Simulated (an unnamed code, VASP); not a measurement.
# NaCl in two plane-wave programs, part 3 of 3

One calculation is typed for both programs; each brings its own data sets. How far apart do they land? The cell is generated by rule, not measured, and may not be a known phase. The cell is taken from a series of runs on this material, whose earlier steps may have relaxed, scaled, displaced or heated it; both programs get it as it stands.

VASP 6.6.1 and the unnamed code.

So far: The structure; VASP: zone-centre phonons, PBEsol.

The structure was built from a prototype and need not be the compound's stable phase.

## (3) the unnamed code: zone-centre phonons, PBEsol

Level of this step: the unnamed code beside VASP: Kohn-Sham DFT, plane waves, PBEsol (unnamed code).

The unnamed code runs on its default PAW (the set named soft_2) files.

The same cell, functional and mesh now go to the unnamed code, which takes its cutoff from its data sets.

File input.yaml:

```yaml
crystal:
  lattice:
    - [3.8849606516, 0.0, 0.0]
    - [-1.9424803258, 3.364474617, 0.0]
    - [0.0, 0.0, 6.7481349738]
  atoms:
    - { symbol: Na, position: [0.0, 0.0, 0.0] }
    - { symbol: Na, position: [0.0, 0.0, 0.5] }
    - { symbol: Cl, position: [0.3333333333, 0.6666666667, 0.25] }
    - { symbol: Cl, position: [0.6666666667, 0.3333333333, 0.75] }
kpoints:
  mp_grid: { grid: [6, 6, 4] }
hamiltonian:
  xc: pbesol
scf:
  occupations: { method: fixed }
output:
  eigenvalues: true
phonons:
  method: dfpt
  dielectric: true
  rigid_motions: translations
  raman: true
  qmesh: [2, 2, 1]
  temperatures: { t_max: 1000, t_step: 50 }
  qpath:
    path:
      - [[0.0, 0.0, 0.0], [0.5, 0.0, 0.0], [0.33333333, 0.33333333, 0.0], [0.0, 0.0, 0.0], [0.0, 0.0, 0.5], [0.5, 0.0, 0.5], [0.33333333, 0.33333333, 0.5], [0.0, 0.0, 0.5]]
      - [[0.5, 0.0, 0.5], [0.5, 0.0, 0.0]]
      - [[0.33333333, 0.33333333, 0.5], [0.33333333, 0.33333333, 0.0]]
    npoints: 10
```

Command:

```console
$ dft run input.yaml --threads 4 --pin off --max-ram 7168MiB --backend cpu --events-out ev --progress --plain --runs-dir out
```

Numbers of over 12 decimals in the logs are rounded to 6 here.

Output:

```text
Warning: phonons: the dynamical matrix that this run interpolates holds no multipole term above the dipole-dipole one, and a site of this crystal is no centre of inversion, so its interpolated transverse optical and acoustic branches and sound speeds can stay off near Gamma, and the density of states and the thermodynamics with them. What a run solves at a wave vector of phonons.qpoints, Gamma apart, where the deck admits one, is free of this, and under fd what a larger phonons.supercell samples
Engine: dft, aarch64-unknown-linux-gnu
Pseudopotentials: kind: paw
Pseudopotential: Na, paw, valence charge 9, recommended cutoff 420 eV (normal), Na.paw
Pseudopotential: Cl, paw, valence charge 7, recommended cutoff 420 eV (normal), Cl.paw
Functional definition: PBEsol
  exchange = pbesol_x
  correlation = pbesol_c
Crystal: 4 atoms, lattice volume = 88.204 Å³
Basis set: ecut = 420 eV, 1727 PW (Γ), exchange–correlation on 54×54×96 points (8 copies of the dense FFT grid, shifted against one another)
Bands: 20, of which v1, the nominal top of the filled ones, is band 16 counted from 1 (15 counted from 0)
Symmetry: 24 space group operations
k-points: 47 of 144 (irreducible under 2 space group operations, time reversal used)
Non-local potential: Na, projectors of the file, l = 0: 3, l = 1: 2, l = 2: 1
Non-local potential: Cl, projectors of the file, l = 0: 2, l = 1: 2, l = 2: 2
PAW form: soft (Blöchl's): semilocal exchange-correlation on the pseudo side does not see the compensation charge
PAW frozen core: Na, regenerated for the run's functional, and the local potential with it (the file was generated under x = pbe(κ = 0.804, μ = 0.219515), c = pbe(β = 0.066725))
PAW frozen core: Cl, regenerated for the run's functional, and the local potential with it (the file was generated under x = pbe(κ = 0.804, μ = 0.219515), c = pbe(β = 0.066725))
PAW one-centre angular grid: Na, 110 points (default); XC on 64 Gauss nodes
PAW one-centre angular grid: Cl, 110 points (default); XC on 64 Gauss nodes
Initial density: superposition of atomic densities (neutral atoms: chi_scale 0, normalization atom), corrected by the library's trained network
Initial wavefunctions: pseudopotential atomic-orbital guess
Functional: x = pbesol(κ = 0.804, μ = 0.123457), c = pbesol(β = 0.046)
SCF iter   1: F=—  HF=-5080.478799 eV  |F-HF|=—  |Δ(HF+E_count)|=         —  Δρ=3.09e-3  dr2=9.34e-3  ethr=1.77e-3  ⟨swp⟩=4.7  Hψ=3437  notcnv=0  defer=91
preconditioner: auto → Resta (q_TF=auto, 2.304 Å⁻¹)  ε∞=2.2  [insulator: Δε(μ)=4.844 eV  Ē_g=19.424 eV  n_scr=22 (ndim 8)  ℏωp=20.9 eV  f_vac=0.039  ε∞_Penn≈2.2]
SCF iter   2: F=—  HF=-5080.472406 eV  |F-HF|=—  |Δ(HF+E_count)|=   6.39e-3  Δρ=1.52e-3  dr2=2.89e-3  ethr=2.92e-5  ⟨swp⟩=2.7  Hψ=2015  notcnv=0  defer=93
SCF iter   3: F=—  HF=-5080.471867 eV  |F-HF|=—  |Δ(HF+E_count)|=   5.39e-4  Δρ=7.69e-4  dr2=5.58e-4  ethr=9.03e-6  ⟨swp⟩=2.0  Hψ=1411  notcnv=0  defer=93
SCF iter   4: F=—  HF=-5080.471677 eV  |F-HF|=—  |Δ(HF+E_count)|=   1.90e-4  Δρ=1.87e-4  dr2=2.04e-5  ethr=1.74e-6  ⟨swp⟩=2.0  Hψ=1262  notcnv=0  defer=87
SCF iter   5: F=—  HF=-5080.471681 eV  |F-HF|=—  |Δ(HF+E_count)|=   3.71e-6  Δρ=5.62e-5  dr2=5.00e-6  ethr=6.39e-8  ⟨swp⟩=2.0  Hψ=1316  notcnv=0
SCF iter   6: F=—  HF=-5080.471683 eV  |F-HF|=—  |Δ(HF+E_count)|=   1.89e-6  Δρ=6.11e-6  dr2=5.94e-8  ethr=1.56e-8  ⟨swp⟩=2.0  Hψ=1295  notcnv=0
SCF iter   7: F=—  HF=-5080.471686 eV  |F-HF|=—  |Δ(HF+E_count)|=   2.52e-6  Δρ=2.23e-6  dr2=3.98e-9  ethr=1.86e-10  ⟨swp⟩=2.0  Hψ=1316  notcnv=0
SCF iter   8: F=—  HF=-5080.471686 eV  |F-HF|=—  |Δ(HF+E_count)|=  7.21e-10  Δρ=9.34e-7  dr2=8.98e-10  ethr=1.24e-11  ⟨swp⟩=2.0  Hψ=1042  notcnv=0
SCF iter   9: F=-5080.471686 eV  HF=-5080.471686 eV  |F-HF|=8.19e-12  |Δ(HF+E_count)|=  2.31e-10  Δρ=9.76e-8  dr2=9.21e-12  ethr=1.00e-12  ⟨swp⟩=4.6  Hψ=4981  notcnv=0
SCF 1 converged in 9 iterations: F = -5080.471686 eV  dr2 = 9.21e-12
  greatest PAW one-centre occupation: 0.999 electrons in one spin orbital (limit 2), on the Na atom at site 1 (counted from 0), in its partial waves of l = 0
DFPT response loops at Γ: preconditioner auto → Resta (q_TF=auto, 2.304 Å⁻¹)  ε∞=3.5 (no band partly filled); β = 1.00, the filter's whole step (`scf.mixing.beta` (0.50) is not read by the response loops at its default; to damp them type it under 1.00, their step now; it binds the ground state too); Broyden in place of MSR1
── the response to a field inside a basis, on 8×8×4 k-points: an SCF that follows is theirs, and a resumed run solves both again ──
Bands: 17, of which v1, the nominal top of the filled ones, is band 16 counted from 1 (15 counted from 0)
k-points: 40 of 256 (irreducible under 8 space group operations)
Initial density: handed on by an earlier stage of this run
Initial wavefunctions: pseudopotential atomic-orbital guess (no wavefunctions were taken with the density)
Eigensolver: Dense (40 Hₖ)
SCF iter   1: F=—  HF=-5080.467039 eV  |F-HF|=—  |Δ(HF+E_count)|=         —  Δρ=1.13e-4  dr2=1.67e-6  ethr=1.00e-1
preconditioner: auto → Resta (q_TF=auto, 2.304 Å⁻¹)  ε∞=2.3  [insulator: Δε(μ)=5.176 eV  Ē_g=18.226 eV  n_scr=22 (ndim 8)  ℏωp=20.9 eV  f_vac=0.029  ε∞_Penn≈2.3]
SCF iter   2: F=—  HF=-5080.467042 eV  |F-HF|=—  |Δ(HF+E_count)|=   3.16e-6  Δρ=5.78e-5  dr2=4.49e-7  ethr=5.22e-9
[...]
k mesh reduced under 2 symmetry operations, with k and −k counted as one. Each operation leaves every solved perturbation unchanged. A smaller set is not considered because the run solves the response to a homogeneous field
  ASR residual: 1.469e-4 → 0.000e0 eV/Å²; symmetrization residual: 7.917e-6 eV/Å²
  ASR residual per site (eV/Å²): 2.79e-5 2.79e-5 1.47e-4 1.47e-4
  Γ frequencies (cm⁻¹): 0.00 0.00 0.00 110.51 110.51 118.08 118.08 161.95 161.95 171.13 171.38 240.43
  ε∞ (high-frequency dielectric tensor):
        2.565102     0.000000     0.000000
        0.000000     2.565102     0.000000
        0.000000     0.000000     2.563110
  ε⁰ (static dielectric tensor: ions relaxed, cell fixed):
        6.125730    -0.000000    -0.000000
       -0.000000     6.125730    -0.000000
       -0.000000    -0.000000     5.943116
  ε⁰ − ε∞ (ionic part):
        3.560628    -0.000000    -0.000000
       -0.000000     3.560628    -0.000000
       -0.000000    -0.000000     3.380006
  softest optical mode at Γ: 110.51 cm⁻¹; the repairs (sum rule, projections) moved no ω² at Γ by more than (1.50 cm⁻¹)²
  Born effective charges Z* (e; rows j = field, columns β = displacement):
    site 0:
         1.08043   -0.00000   -0.00000
         0.00000    1.08043    0.00000
         0.00000    0.00000    1.11394
    site 1:
         1.08043   -0.00000    0.00000
         0.00000    1.08043   -0.00000
        -0.00000   -0.00000    1.11394
    site 2:
        -1.08043   -0.00000    0.00000
         0.00000   -1.08043    0.00000
         0.00000    0.00000   -1.11394
    site 3:
        -1.08043    0.00000    0.00000
        -0.00000   -1.08043    0.00000
         0.00000    0.00000   -1.11394
  Z* charge neutrality: 1.030e-3 e pre-enforcement
  solved inside a basis spanned on kpoints, on 8×8×4 k-points: ε∞ is read to err by 5.2e-3, Z* by 1.0e-2 e (field_mesh: kpoints solves on kpoints); Z* is corrected for what the basis lacks
  Raman tensors (in the event stream and the table raman_tensors.tsv): an entry may err by 8.4e-4 Å², one of the second-order susceptibility by 4.4e-21 pm/V (basis, points and sum rule); their sum over the sites missed zero by 5.551e-17 Å² ahead of its enforcement
  optical modes at Γ without the LO–TO term, one row a degenerate level:
      ω (cm⁻¹)  modes    IR ((D/Å)²/amu)  static Raman (Å⁴/amu)  depolarisation
        110.51      2             0.0000                 0.0686           0.750
        118.08      2             0.0000                 0.0000               —
        161.95      2             7.7245                 0.0000               —
        171.13      1             0.0000                 0.0000               —
        171.38      1             4.1055                 0.0000               —
        240.43      1             0.0000                 0.0000               —
  optical modes at Γ + LO–TO along q̂ = [1.0000, 0.0000, 0.0000]:
      ω (cm⁻¹)  modes    IR ((D/Å)²/amu)  static Raman (Å⁴/amu)  depolarisation
        110.51      2             0.0000                 0.0686           0.750
        118.08      2             0.0000                 0.0000               —
        161.95      1             3.8623                 0.0000               —
        171.13      1             0.0000                 0.0000               —
        171.38      1             4.1055                 0.0000               —
        240.43      1             0.0000                 0.0000               —
        250.28      1             3.8623                 0.0000               —
  optical modes at Γ + LO–TO along q̂ = [0.0000, 1.0000, 0.0000]:
      ω (cm⁻¹)  modes    IR ((D/Å)²/amu)  static Raman (Å⁴/amu)  depolarisation
        110.51      2             0.0000                 0.0686           0.750
        118.08      2             0.0000                 0.0000               —
        161.95      1             3.8623                 0.0000               —
        171.13      1             0.0000                 0.0000               —
        171.38      1             4.1055                 0.0000               —
        240.43      1             0.0000                 0.0000               —
        250.28      1             3.8623                 0.0000               —
  optical modes at Γ + LO–TO along q̂ = [0.0000, 0.0000, 1.0000]:
      ω (cm⁻¹)  modes    IR ((D/Å)²/amu)  static Raman (Å⁴/amu)  depolarisation
        110.51      2             0.0000                 0.0686           0.750
        118.08      2             0.0000                 0.0000               —
        161.95      2             7.7245                 0.0000               —
        171.13      1             0.0000                 0.0000               —
        240.43      1             0.0000                 0.0000               —
        260.97      1             4.1055                 0.0000               —
--- Phonons (arbitrary-q DFPT): 2 irreducible q on the 2×2×1 mesh ---
  q = [0.0000, 0.0000, 0.0000] (star 1, of the zone-centre solve; hermiticity 4.54e-6, symmetrization 5.05e-7): -0.00 -0.00 0.00 110.51 110.51 118.08 118.08 161.95 161.95 171.13 171.38 240.43
  q = [0.0000, -0.5000, 0.0000] (star 3, 6 solved perturbations in 258 linear systems a pass and spin channel, the states on 47 of 144 k-point pairs; hermiticity 3.82e-6, symmetrization 1.97e-13): 75.24 101.05 115.93 122.12 127.90 137.71 138.63 167.98 169.27 174.23 191.02 217.60
  sum rule: each row above includes the acoustic sum rule's correction from the zone centre's row sums; it moved no ω² by more than (1.06 cm⁻¹)²
  mesh force constants: q→R imaginary residual 1.15e-17; ASR residual 1.469e-4 → 0.000e0 eV/Å²; symmetrization residual 2.665e-15 eV/Å²
  interpolated dispersion: 94 rows × 12 modes
  density of states and harmonic sums: on the 18×18×9 q-mesh, interpolated from the force constants of a 2×2×1 supercell (with the dipole–dipole term)
  largest difference from the sums on the solved wave vectors: F 1.48e-1 eV, S 2.12e-4 and C_V 6.44e-5 eV/K
  zero-point energy: 0.106090 eV/cell   skipped modes (ω ≤ 0): 3   left out of the sums: 8.57e-5 of the cell's modes: C_V's classical limit lies that fraction below 3 k_B per atom; for a crystal, a wire or a layer, F and S can be off by more, and a phonons.interpolated_qmesh denser along its periods is the remedy for the sampling
[key lines of the parts left out:]
SCF converged after 9 iterations
Free energy (F): -5080.471686 eV
Fermi energy:    1.266506 eV
```

The job ended after 2.2 min (4 threads of Arm Neoverse V2, shared host).

## (4) Side by side

Known differences besides the potentials themselves: fixed occupations in the unnamed code, narrow Gaussian smearing in VASP; VASP's run holds the zone centre alone; VASP's response is taken on the typed mesh, the unnamed code refines its own for the field response alone; the data sets hold 32 valence electrons in the unnamed code (on its default PAW (the set named soft_2) files) and 28 in VASP; the cutoff is 420 eV in the unnamed code and 500 eV in VASP; the unnamed code makes its cores anew for this functional, VASP keeps those of its PBE data sets. Total energies have different zeros and are not compared.

The two programs side by side:

```tsv
quantity	unnamed code	VASP	difference
ε∞ xx	2.57	2.57	-0.07 %
ε∞ yy	2.57	2.57	-0.07 %
ε∞ zz	2.56	2.56	+0.02 %
Born charge of Na1 (mean of the diagonal) (e)	1.09	1.09	0.00
Born charge of Cl3 (mean of the diagonal) (e)	-1.09	-1.09	0.00
optical mode 1 to 2 (cm⁻¹)	110.5	111.0	-0.47 %
optical mode 3 to 4 (cm⁻¹)	118.1	119.7	-1.38 %
optical mode 5 to 6 (cm⁻¹)	161.9	163.5	-0.95 %
optical mode 7 (cm⁻¹)	171.1	171.6	-0.29 %
optical mode 8 (cm⁻¹)	171.4	171.8	-0.24 %
optical mode 9 (cm⁻¹)	240.4	238.9	+0.64 %
```

Modes are paired by rising frequency, not by their patterns, so a pair may set unlike modes beside each other; they are those without the splitting of longitudinal modes.

## (5) What came out

| Quantity | Value |
| --- | --- |
| r.m.s. difference of the optical zone-centre modes, each program's sorted by frequency (zone-centre phonons, PBEsol) | 1.2 cm⁻¹ |
| difference in optical mode 3 to 4 (zone-centre phonons, PBEsol) | -1.4 % |

**Reading.** The r.m.s. difference of the optical zone-centre modes, each program's sorted by frequency is 1.2 cm⁻¹ (zone-centre phonons, PBEsol). The data sets hold unlike numbers of valence electrons (32 in the unnamed code and 28 in VASP), so part of the differences may come from the potentials. Among the rows given in per cent, the largest difference of the zone-centre phonons, PBEsol pair is in optical mode 3 to 4, -1.4 %. How closely two codes agree says nothing of how well the functional describes the real material.

[Lines on the potential files, build, host, timing and source positions are cut from VASP's logs without a mark.]

[Logs are printed without paths, hosts, clocks, repeated set-up lines and the standing remarks that a program may print on its own settings, such as how far it seeks lower states.]

[Hosts, paths, dates, database ids (printed as entryN), source tags and the programs' standing remarks are cut or masked in the printed files.]

[VASP runs that did not converge can be left out without a line of their own.]
